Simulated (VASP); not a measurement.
```yaml
crystal:
  lattice:
    - [0.00000, 2.29540, 2.29540]
    - [2.29540, 0.00000, 2.29540]
    - [2.29540, 2.29540, 0.00000]
  atoms:
    - { symbol: Li, position: [0.25000, 0.25000, 0.25000] }
    - { symbol: Li, position: [0.75000, 0.75000, 0.75000] }
    - { symbol: O, position: [0.00000, 0.00000, 0.00000] }
```

All values below come from PBEsol GGA, VASP's PBE PAW potentials (set 64) (plane waves; VASP). Settings: 600 eV cut-off, 12×12×12 Γ-centred mesh, Gaussian smearing of 0.050 eV, potentials Li_sv O.

Each row applies one change to this cell, which was relaxed at other settings and keeps the small stress of the first row; at a fixed cut-off the stress holds a Pulay part, so it need not integrate to ΔE exactly. Stress is in GPa, positive when the cell is compressed; gaps are those on the k-mesh, and 0.00 means metallic.

| change | ΔE (meV/atom) | σxx | σyy | σzz | largest shear component, with its sign (GPa) | largest force (eV/Å) | gap (eV) |
|---|---|---|---|---|---|---|---|
| none | 0.0 | -0.56 | -0.56 | -0.56 | 0.00 | 0.000 | 4.85 |
| biaxial strain of +0.5 % in the xy plane | 0.2 | -1.68 | -1.68 | -0.76 | 0.00 | 0.000 | 4.81 |
| biaxial strain of -0.5 % in the xy plane | 0.3 | 0.60 | 0.60 | -0.35 | 0.00 | 0.000 | 4.86 |
| biaxial strain of +1.0 % in the xy plane | 1.1 | -2.76 | -2.76 | -0.94 | 0.00 | 0.000 | 4.78 |
| biaxial strain of -1.0 % in the xy plane | 1.2 | 1.81 | 1.81 | -0.11 | 0.00 | 0.000 | 4.87 |
| biaxial strain of +1.5 % in the xy plane | [?] | [?] | [?] | [?] | [?] | [?] | [?] |
| biaxial strain of -1.5 % in the xy plane | 2.8 | 3.08 | 3.08 | 0.14 | 0.00 | 0.000 | 4.87 |
| biaxial strain of +2.0 % in the xy plane | 4.3 | -4.78 | -4.78 | -1.25 | 0.00 | 0.000 | 4.71 |
| biaxial strain of -2.0 % in the xy plane | 5.0 | 4.39 | 4.39 | 0.41 | 0.00 | 0.000 | 4.88 |
| biaxial strain of +2.5 % in the xy plane | 6.7 | -5.74 | -5.74 | -1.39 | 0.00 | 0.000 | 4.67 |
| biaxial strain of -2.5 % in the xy plane | 7.8 | 5.76 | 5.76 | 0.71 | 0.00 | 0.000 | 4.88 |
| biaxial strain of +3.0 % in the xy plane | [?] | [?] | [?] | [?] | [?] | [?] | [?] |
| biaxial strain of -3.0 % in the xy plane | 11.3 | 7.17 | 7.17 | 1.03 | 0.00 | 0.000 | 4.89 |

**Question.** Complete the blanks.

**Answer.** 
- biaxial strain of +1.5 % in the xy plane, ΔE (meV/atom): 2.4
- biaxial strain of +1.5 % in the xy plane, σxx: -3.79
- biaxial strain of +1.5 % in the xy plane, σyy: -3.79
- biaxial strain of +1.5 % in the xy plane, σzz: -1.10
- biaxial strain of +1.5 % in the xy plane, largest shear component, with its sign (GPa): 0.00
- biaxial strain of +1.5 % in the xy plane, largest force (eV/Å): 0.000
- biaxial strain of +1.5 % in the xy plane, gap (eV): 4.74
- biaxial strain of +3.0 % in the xy plane, ΔE (meV/atom): 9.6
- biaxial strain of +3.0 % in the xy plane, σxx: -6.65
- biaxial strain of +3.0 % in the xy plane, σyy: -6.65
- biaxial strain of +3.0 % in the xy plane, σzz: -1.50
- biaxial strain of +3.0 % in the xy plane, largest shear component, with its sign (GPa): 0.00
- biaxial strain of +3.0 % in the xy plane, largest force (eV/Å): 0.000
- biaxial strain of +3.0 % in the xy plane, gap (eV): 4.64

Failed runs are left out, and for metals the shear rows, which the mesh's noise covers.

The compound is Li2O in the antifluorite structure.
